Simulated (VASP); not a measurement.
Method: HSE06 screened hybrid, VASP's PBE PAW potentials (set 64) (plane waves; VASP).

A VASP calculation is set up with these files.

KPOINTS:
```
Automatic mesh
0
Gamma
1 1 1
0 0 0
```

### INCAR
```
AEXX = 0.25
ALGO = Normal
EDIFF = 1E-5
ENCUT = 400
GGA = PE
HFSCREEN = 0.2
ISIF = 0
ISMEAR = 0
ISPIN = 2
ISYM = 0
LASPH = T
LCHARG = F
LHFCALC = T
LMAXMIX = 4
LORBIT = 10
LREAL = Auto
LWAVE = F
MAGMOM = 71*0.0141
NELECT = 285.0
NELM = 50
NELMIN = 4
NUPDOWN = 1
PREC = Normal
PRECFOCK = Fast
SIGMA = 0.05
SYSTEM = Ga35CN35
```

**POSCAR**
```
Ga35CN35
21.1125680
  0.2305886187  -0.3993911976   0.0000000000
  0.2305886187   0.3993911976   0.0000000000
  0.0000000000   0.0000000000   0.4999999991
Ga N C
35 35 1
Direct
  0.2219591816   0.1105924118   0.2475541460
  0.1107900013   0.2220714582   0.9995722255
  0.2273655855   0.1150422521   0.7474640771
  0.1126860077   0.2240259551   0.5014677077
  0.2226134952   0.4444358747   0.2505605972
  0.1112731176   0.5557415627   0.0010525887
  0.2217022120   0.4448394139   0.7514414735
  0.1117581990   0.5568230784   0.5009138107
  0.2224555502   0.7781026806   0.2499002351
  0.1110792483   0.8891655297   0.9995263211
  0.2230049917   0.7793264464   0.7502079085
  0.1143882197   0.8911294918   0.5013920604
  0.5555594892   0.1104381997   0.2474445422
  0.4442849088   0.2217475801   0.9930461931
  0.5543435407   0.1149917408   0.7474307953
  0.5531180108   0.4392407345   0.2462518659
  0.4445721669   0.5560754009   0.9993893051
  0.5549938222   0.4432142666   0.7493411328
  0.4383640471   0.5507580354   0.5053698906
  0.5544974683   0.7758032671   0.2505102446
  0.4448339744   0.8890685500   0.9995302697
  0.5558500594   0.7795525079   0.7504650814
  0.4434388971   0.8909283804   0.5013042361
  0.8891713854   0.1114511932   0.2507264327
  0.7780700794   0.2220820657   0.9995157099
  0.8889835507   0.1112817291   0.7498153220
  0.7779552460   0.2240401663   0.5014407782
  0.8886841489   0.4444863333   0.2505602977
  0.7783404479   0.5561928260   0.9993634929
  0.8898391926   0.4448538766   0.7514334363
  0.7791740637   0.5509234623   0.5053371973
  0.8882637637   0.7759921653   0.2505469738
  0.7778771333   0.8889715118   0.0007237402
  0.8904648972   0.7795792160   0.7504607342
  0.7774143985   0.8881447896   0.4996734475
  0.2002490151   0.1011934719   0.4304323409
  0.1105891564   0.2231442392   0.1872759988
  0.2193871449   0.1099007261   0.9382546114
  0.1108264482   0.2233067931   0.6889477048
  0.2192789348   0.4445310456   0.4390371373
  0.1112799200   0.5557029144   0.1892654516
  0.2215682117   0.4446081600   0.9390121798
  0.1118036664   0.5568864818   0.6891286032
  0.2225936011   0.7785066931   0.4384800251
  0.1099586833   0.8868140253   0.1872483025
  0.2221946799   0.7776524906   0.9382118125
  0.1120459106   0.8902019583   0.6886993647
  0.5675549285   0.1009656548   0.4303435295
  0.4427158079   0.2184934959   0.1829851435
  0.5572853684   0.1098575244   0.9382763110
  0.4462480845   0.2257690238   0.7021264182
  0.4433284661   0.5552138672   0.1865851004
  0.5572283921   0.4475600744   0.9400868417
  0.4432568516   0.5575924654   0.6925584816
  0.5544520525   0.7756074804   0.4392509066
  0.4436393949   0.8866309999   0.1872107416
  0.5563237025   0.7786834567   0.9385611071
  0.4448262458   0.8901082677   0.6886725333
  0.8886432339   0.1106347203   0.4390668590
  0.7794370892   0.2231426222   0.1872996449
  0.8886917176   0.1106383192   0.9381207991
  0.7791221112   0.2232871416   0.6889480528
  0.8918795404   0.4445439245   0.4390406331
  0.7789203487   0.5553762985   0.1866043530
  0.8898481560   0.4446356729   0.9390189921
  0.7811103868   0.5576757834   0.6925224254
  0.8880520202   0.7758155896   0.4392759496
  0.7776304423   0.8884237952   0.1895542640
  0.8891572487   0.7787176250   0.9385536764
  0.7779204307   0.8891944171   0.6880529237
  0.5647481051   0.4627876265   0.4333575086
```

POTCAR, in this order: Ga N C (PBE.64 set). Program: vasp_gam. Read from the step before: WAVECAR.

Output

### OUTCAR
```
 ion  position               nearest neighbor table
   1  0.222  0.111  0.248-  36 1.94  49 1.98  45 1.99  37 1.99  16 3.21  10 3.22   2 3.22   9 3.24
                            24 3.24   5 3.25  13 3.25  32 3.25  12 3.26   4 3.27  14 3.28
   2  0.111  0.222  1.000-  38 1.97  37 1.98  61 1.98  42 1.98   1 3.22   7 3.22  26 3.23  25 3.24
                            33 3.24  10 3.24  24 3.24   5 3.25   6 3.25  14 3.25  17 3.25   3 3.26
   3  0.227  0.115  0.747-  51 1.91  39 1.99  47 1.99  38 2.02  14 3.17  15 3.18  18 3.19   4 3.21
                            12 3.21   7 3.24  11 3.25   2 3.26  10 3.27  34 3.27  26 3.28
   4  0.113  0.224  0.501-  36 1.93  40 1.97  39 1.98  59 2.00  19 3.18   3 3.21   7 3.23  26 3.23
                             5 3.24   8 3.24  24 3.25  12 3.25  27 3.26  35 3.27   1 3.27
   5  0.223  0.444  0.251-  52 1.98  37 1.98  41 1.99  40 1.99  20 3.23   6 3.23   4 3.24  16 3.24
                            24 3.24   8 3.24  17 3.25   2 3.25  19 3.25   1 3.25   9 3.25  28 3.25
   6  0.111  0.556  0.001-  65 1.98  42 1.98  46 1.99  41 1.99   9 3.23   7 3.23  30 3.23  28 3.23
                             5 3.23  17 3.24  29 3.24   2 3.25  25 3.25  21 3.25  10 3.25  11 3.25
   7  0.222  0.445  0.751-  54 1.97  42 1.98  39 1.98  43 1.98  19 3.18  17 3.22   2 3.22   6 3.23
                             4 3.23  30 3.23   3 3.24   8 3.24  26 3.24  11 3.25  18 3.25  22 3.26
   8  0.112  0.557  0.501-  40 1.97  63 1.97  44 1.98  43 1.99  31 3.21  19 3.21  11 3.23  30 3.24
                             7 3.24   9 3.24  23 3.24  12 3.24  28 3.24   5 3.24   4 3.24  27 3.25
   9  0.222  0.778  0.250-  56 1.98  45 1.98  41 1.98  44 1.99   6 3.23  13 3.24   1 3.24  21 3.24
                             8 3.24  10 3.24  23 3.24  32 3.24  12 3.24  20 3.24  28 3.25   5 3.25
  10  0.111  0.889  1.000-  38 1.97  69 1.98  45 1.98  46 1.99   1 3.22  34 3.22  11 3.23  29 3.24
                             9 3.24  14 3.24   2 3.24  33 3.24   6 3.25  32 3.25  21 3.25   3 3.27
  11  0.223  0.779  0.750-  58 1.98  47 1.98  43 1.98  46 1.98  12 3.22  23 3.22  10 3.23  21 3.23
                             8 3.23  34 3.24  22 3.24  15 3.25   3 3.25  30 3.25   7 3.25   6 3.25
  12  0.114  0.891  0.501-  36 1.93  44 1.98  47 1.98  67 2.02  23 3.20   3 3.21  11 3.22  34 3.24
                             8 3.24   9 3.24   4 3.25   1 3.26  32 3.26  35 3.27  31 3.29
  13  0.556  0.110  0.247-  48 1.94  49 1.98  56 1.99  60 1.99  16 3.21  21 3.21  25 3.22   9 3.24
                            24 3.24  28 3.25   1 3.25  20 3.25  23 3.26  27 3.27  14 3.28
  14  0.444  0.222  0.993-  50 1.98  38 1.98  53 1.98  49 2.01  15 3.17   3 3.17  18 3.18  16 3.24
                            10 3.24  21 3.24  25 3.25   2 3.25  17 3.25  29 3.26   1 3.28  13 3.28
  15  0.554  0.115  0.747-  51 1.91  62 1.99  58 2.00  50 2.02  14 3.17   3 3.18  18 3.19  27 3.21
                            23 3.21  30 3.24  11 3.25  25 3.26  21 3.27  22 3.27  26 3.28
  16  0.553  0.439  0.246-  49 1.98  71 1.99  52 2.01  64 2.01   1 3.21  13 3.21  29 3.23  17 3.23
                            14 3.24  28 3.24   5 3.24  20 3.27  32 3.27  31 3.33  19 3.34
  17  0.445  0.556  0.999-  53 1.97  52 1.98  57 1.98  42 1.99   7 3.22  16 3.23  22 3.23  20 3.23
                            21 3.24  18 3.24  33 3.24   6 3.24   5 3.25  29 3.25   2 3.25  14 3.25
  18  0.555  0.443  0.749-  51 1.90  54 2.00  66 2.00  53 2.01  14 3.18  15 3.19   3 3.19  19 3.19
                            31 3.20  17 3.24  29 3.24  30 3.25   7 3.25  22 3.27  34 3.27
  19  0.438  0.551  0.505-  71 1.97  40 1.98  54 1.98  55 2.02   7 3.18   4 3.18  18 3.19   8 3.21
                            22 3.23   5 3.25  23 3.29  20 3.29  35 3.29  31 3.32  16 3.34
  20  0.554  0.776  0.251-  52 1.98  56 1.99  68 1.99  55 1.99   5 3.23  35 3.23  17 3.23  33 3.24
                             9 3.24  21 3.25  32 3.25  13 3.25  23 3.26  24 3.26  16 3.27  19 3.29
  21  0.445  0.889  1.000-  50 1.97  57 1.98  56 1.98  46 1.99  13 3.21  22 3.22  11 3.23   9 3.24
                            17 3.24  14 3.24  33 3.24  25 3.24   6 3.25  20 3.25  10 3.25  15 3.27
  22  0.556  0.780  0.750-  54 1.97  58 1.98  70 1.99  57 1.99  21 3.22  19 3.23  17 3.23  26 3.24
                            23 3.24  33 3.24  11 3.24  35 3.24   7 3.26  34 3.26  18 3.27  15 3.27
  23  0.443  0.891  0.501-  48 1.93  44 1.98  58 1.98  55 2.02  12 3.20  15 3.21  11 3.22  22 3.24
                             8 3.24   9 3.24  27 3.25  13 3.26  20 3.26  35 3.27  19 3.29
  24  0.889  0.111  0.251-  60 1.98  37 1.98  59 1.99  68 1.99  35 3.23  33 3.24  13 3.24   2 3.24
                             5 3.24   1 3.24  25 3.24  28 3.25   4 3.25  27 3.25  32 3.26  20 3.26
  25  0.778  0.222  1.000-  50 1.97  61 1.98  65 1.98  60 1.98  13 3.22  30 3.22  26 3.23   2 3.24
                            33 3.24  21 3.24  24 3.24  28 3.25   6 3.25  14 3.25  29 3.25  15 3.26
  26  0.889  0.111  0.750-  39 1.98  62 1.98  70 1.98  61 1.99   4 3.23  27 3.23  25 3.23   2 3.23
                            22 3.24  34 3.24  35 3.24   7 3.24  30 3.24  33 3.24  15 3.28   3 3.28
  27  0.778  0.224  0.501-  48 1.93  63 1.97  62 1.98  59 2.00  31 3.18  15 3.21  30 3.23  26 3.23
                            28 3.24   8 3.25  23 3.25  24 3.25   4 3.26  35 3.27  13 3.27
  28  0.889  0.444  0.251-  64 1.98  60 1.98  41 1.99  63 1.99  32 3.23   6 3.23  27 3.24  16 3.24
                             8 3.24  24 3.25  29 3.25  25 3.25  31 3.25  13 3.25   9 3.25   5 3.25
  29  0.778  0.556  0.999-  53 1.97  64 1.98  69 1.98  65 1.99  30 3.22  16 3.23  34 3.23  32 3.24
                            10 3.24  18 3.24  33 3.24   6 3.24  28 3.25  17 3.25  25 3.25  14 3.26
  30  0.890  0.445  0.751-  66 1.97  65 1.98  62 1.98  43 1.98  31 3.18  29 3.22  25 3.22   6 3.23
                            27 3.23   7 3.23   8 3.24  15 3.24  26 3.24  11 3.25  18 3.25  34 3.26
  31  0.779  0.551  0.505-  71 1.97  63 1.98  66 1.98  67 2.02  30 3.18  27 3.18  18 3.20   8 3.21
                            34 3.23  28 3.25  12 3.29  32 3.29  35 3.29  19 3.32  16 3.33
  32  0.888  0.776  0.251-  64 1.98  45 1.99  68 1.99  67 1.99  28 3.23  35 3.23  29 3.24  33 3.24
                             9 3.24  10 3.25  20 3.25   1 3.25  24 3.26  12 3.26  16 3.27  31 3.29
  33  0.778  0.889  0.001-  69 1.98  57 1.98  61 1.98  68 1.99  34 3.24  24 3.24  22 3.24  20 3.24
                            32 3.24   2 3.24  29 3.24  25 3.24  21 3.24  17 3.24  10 3.24  26 3.24
  34  0.890  0.780  0.750-  66 1.97  47 1.98  69 1.99  70 1.99  10 3.22  31 3.23  29 3.23  26 3.24
                            12 3.24  33 3.24  11 3.24  35 3.24  30 3.26  22 3.26  18 3.27   3 3.27
  35  0.777  0.888  0.500-  59 1.98  67 1.99  55 1.99  70 1.99  20 3.23  24 3.23  32 3.23  22 3.24
                            34 3.24  26 3.24  23 3.27  12 3.27   4 3.27  27 3.27  31 3.29  19 3.29
  36  0.200  0.101  0.430-  12 1.93   4 1.93   1 1.94
  37  0.111  0.223  0.187-   2 1.98   5 1.98  24 1.98   1 1.99
  38  0.219  0.110  0.938-  10 1.97   2 1.97  14 1.98   3 2.02
  39  0.111  0.223  0.689-  26 1.98   4 1.98   7 1.98   3 1.99
...
```

### OSZICAR
```
       N       E                     dE             d eps       ncg     rms          rms(c)
DAV:   1    -0.511853337848E+03   -0.51185E+03   -0.22787E+01   736   0.124E+01    0.960E+00
DAV:   2    -0.512044499844E+03   -0.19116E+00   -0.91806E-01   864   0.178E+00    0.654E+00
DAV:   3    -0.512020990362E+03    0.23509E-01   -0.19777E-01   832   0.837E-01    0.385E+00
DAV:   4    -0.512012976989E+03    0.80134E-02   -0.86452E-02   840   0.533E-01    0.223E+00
DAV:   5    -0.512010063131E+03    0.29139E-02   -0.46452E-02   872   0.426E-01    0.125E+00
DAV:   6    -0.512009457614E+03    0.60552E-03   -0.17359E-02   872   0.280E-01    0.723E-01
DAV:   7    -0.512008640498E+03    0.81712E-03   -0.49511E-03   912   0.161E-01    0.423E-01
DAV:   8    -0.512008032590E+03    0.60791E-03   -0.16329E-03   908   0.996E-02    0.253E-01
DAV:   9    -0.512007683036E+03    0.34955E-03   -0.61269E-04   908   0.676E-02    0.147E-01
DAV:  10    -0.512007554586E+03    0.12845E-03   -0.27187E-04   852   0.392E-02    0.860E-02
DAV:  11    -0.512007524454E+03    0.30132E-04   -0.14786E-04   800   0.204E-02    0.495E-02
DAV:  12    -0.512007529048E+03   -0.45945E-05   -0.11377E-04   792   0.168E-02    0.281E-02
DAV:  13    -0.512007541074E+03   -0.12026E-04   -0.70917E-05   672   0.134E-02    0.175E-02
DAV:  14    -0.512007549558E+03   -0.84841E-05   -0.38472E-05   576   0.101E-02
   1 F= -.51200755E+03 E0= -.51200755E+03  d E =-.122832E-12  mag=     1.0000
```

File OUTCAR:
```
------------------------ aborting loop because EDIFF is reached ----------------------------------------
  volume of cell :      866.68
      direct lattice vectors                 reciprocal lattice vectors
     4.868317893 -8.432173817  0.000000000     0.102704879 -0.059296690  0.000000000
     4.868317893  8.432173817  0.000000000     0.102704879  0.059296690  0.000000000
     0.000000000  0.000000000 10.556283981     0.000000000  0.000000000  0.094730305
  FREE ENERGIE OF THE ION-ELECTRON SYSTEM (eV)
  ---------------------------------------------------
  free  energy   TOTEN  =      -512.0075495578 eV

  energy  without entropy=     -512.0075495578  energy(sigma->0) =     -512.00754956

  exchange ACFDT corr.  =         0.00000000  see jH, gK, PRB 81, 115126

 total charge

# of ion       s       p       d       tot
------------------------------------------
    1        1.016   1.419   0.390   2.826
    2        1.017   1.417   0.392   2.825
    3        1.017   1.420   0.400   2.837
    4        1.023   1.433   0.394   2.850
    5        1.013   1.400   0.384   2.797
    6        1.015   1.407   0.388   2.810
    7        1.017   1.420   0.393   2.830
    8        1.021   1.427   0.397   2.845
    9        1.015   1.406   0.387   2.808
   10        1.017   1.417   0.392   2.826
   11        1.015   1.408   0.388   2.811
   12        1.024   1.421   0.388   2.833
   13        1.016   1.419   0.390   2.826
   14        1.006   1.385   0.382   2.773
   15        1.017   1.420   0.400   2.837
   16        1.041   1.448   0.363   2.852
   17        1.017   1.419   0.393   2.830
   18        1.016   1.419   0.401   2.836
   19        1.054   1.472   0.370   2.896
   20        1.011   1.393   0.382   2.787
   21        1.017   1.417   0.392   2.826
   22        1.016   1.413   0.391   2.820
   23        1.024   1.421   0.388   2.833
   24        1.012   1.395   0.382   2.790
   25        1.017   1.417   0.392   2.825
   26        1.015   1.408   0.389   2.812
   27        1.023   1.432   0.394   2.849
   28        1.013   1.400   0.384   2.797
   29        1.018   1.419   0.393   2.830
   30        1.017   1.419   0.393   2.830
   31        1.054   1.472   0.370   2.896
   32        1.011   1.394   0.382   2.787
   33        1.014   1.402   0.385   2.801
   34        1.016   1.413   0.391   2.820
   35        1.011   1.393   0.381   2.786
   36        1.262   2.350   0.000   3.612
   37        1.227   2.461   0.000   3.687
   38        1.229   2.460   0.000   3.689
   39        1.225   2.463   0.000   3.688
   40        1.226   2.469   0.000   3.695
   41        1.226   2.461   0.000   3.688
   42        1.226   2.465   0.000   3.691
   43        1.226   2.462   0.000   3.688
   44        1.226   2.463   0.000   3.689
   45        1.227   2.461   0.000   3.688
   46        1.226   2.461   0.000   3.687
   47        1.225   2.463   0.000   3.688
   48        1.262   2.350   0.000   3.612
   49        1.229   2.451   0.000   3.680
   50        1.229   2.460   0.000   3.689
   51        1.229   2.444   0.000   3.673
   52        1.228   2.459   0.000   3.687
   53        1.229   2.462   0.000   3.692
   54        1.226   2.468   0.000   3.694
   55        1.240   2.420   0.000   3.659
   56        1.227   2.461   0.000   3.688
   57        1.226   2.464   0.000   3.690
   58        1.225   2.463   0.000   3.688
   59        1.236   2.437   0.000   3.673
   60        1.227   2.461   0.000   3.687
   61        1.226   2.463   0.000   3.689
   62        1.225   2.463   0.000   3.688
   63        1.226   2.469   0.000   3.695
   64        1.228   2.459   0.000   3.687
   65        1.226   2.465   0.000   3.691
   66        1.226   2.468   0.000   3.694
   67        1.240   2.420   0.000   3.659
   68        1.226   2.457   0.000   3.683
   69        1.226   2.465   0.000   3.691
   70        1.226   2.461   0.000   3.686
   71        0.895   1.401   0.000   2.295
--------------------------------------------------
tot         79.601 136.813  13.585 229.999

 magnetization (x)

# of ion       s       p       d       tot
------------------------------------------
    1       -0.006  -0.012   0.009  -0.008
    2       -0.000  -0.000   0.000  -0.000
    3       -0.000   0.000  -0.000  -0.000
    4       -0.008  -0.011   0.010  -0.008
    5        0.000  -0.000  -0.000  -0.000
    6       -0.000  -0.000   0.000  -0.000
    7       -0.000  -0.000  -0.000  -0.000
    8       -0.000  -0.001   0.000  -0.001
    9       -0.000   0.000   0.000   0.000
   10       -0.000  -0.000   0.000  -0.000
   11       -0.000  -0.000   0.000  -0.001
   12       -0.009  -0.014   0.010  -0.012
   13       -0.006  -0.012   0.009  -0.008
   14       -0.001  -0.001   0.000  -0.001
...
```
(Selected blocks of OUTCAR.)

**OUTCAR**
```
 val. band max:        2.3875808333   @ k =   0.0000   0.0000   0.0000

 cond. band min:       3.6187255114   @ k =   0.0000   0.0000   0.0000


 Fermi energy:         2.4863971591

 spin component 1

 k-point     1 :       0.0000    0.0000    0.0000
  band No.  band energies     occupation
      1     -15.4016      1.00000
      2     -14.5413      1.00000
      3     -14.4635      1.00000
      4     -14.2400      1.00000
      5     -14.1314      1.00000
      6     -14.1067      1.00000
      7     -14.0663      1.00000
      8     -13.9835      1.00000
      9     -13.7834      1.00000
     10     -13.5407      1.00000
     11     -13.4696      1.00000
     12     -13.4218      1.00000
     13     -13.3960      1.00000
     14     -13.3867      1.00000
     15     -13.3760      1.00000
     16     -13.3722      1.00000
     17     -13.3497      1.00000
     18     -13.3296      1.00000
     19     -13.2859      1.00000
     20     -13.1660      1.00000
     21     -13.0418      1.00000
     22     -12.9600      1.00000
     23     -12.7665      1.00000
     24     -12.5946      1.00000
     25     -12.5897      1.00000
     26     -12.5781      1.00000
     27     -12.5748      1.00000
     28     -12.5475      1.00000
     29     -12.5445      1.00000
     30     -12.5048      1.00000
     31     -12.4904      1.00000
     32     -12.4616      1.00000
     33     -12.4418      1.00000
     34     -12.4368      1.00000
     35     -11.6023      1.00000
     36      -8.5751      1.00000
     37      -5.5553      1.00000
     38      -4.8289      1.00000
     39      -4.7724      1.00000
     40      -4.7313      1.00000
     41      -4.6927      1.00000
     42      -4.5707      1.00000
     43      -4.5666      1.00000
     44      -4.5592      1.00000
     45      -4.5099      1.00000
     46      -4.4666      1.00000
     47      -4.2925      1.00000
     48      -4.2289      1.00000
     49      -4.2204      1.00000
...
```

The cell is charged, with a uniform compensating background. The supercell is sampled at Γ alone, which is coarse: total energies, pressure and levels can be off, energies of defects by several tenths of an eV.

The cell is a supercell with a defect, built from GaN (wurtzite): C_N-vac_Ga, charge -1. The cell's shape comes from a PBE relaxation.
